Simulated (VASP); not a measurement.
All values below come from r2SCAN meta-GGA, VASP's PBE PAW potentials (set 64) (plane waves; VASP 6.6.1).

Gaps are without spin-orbit coupling.

Task: Order these relaxed crystals by band gap, smallest first: CuI, P-3m1 (164); SnO, P4/nmm (129); CdBr2, P6_3mc (186); CaCl2, P4_2/mnm (136).

Result: SnO, P4/nmm (129) (0.30 eV), CuI, P-3m1 (164) (2.13 eV), CdBr2, P6_3mc (186) (3.48 eV), CaCl2, P4_2/mnm (136) (5.95 eV)
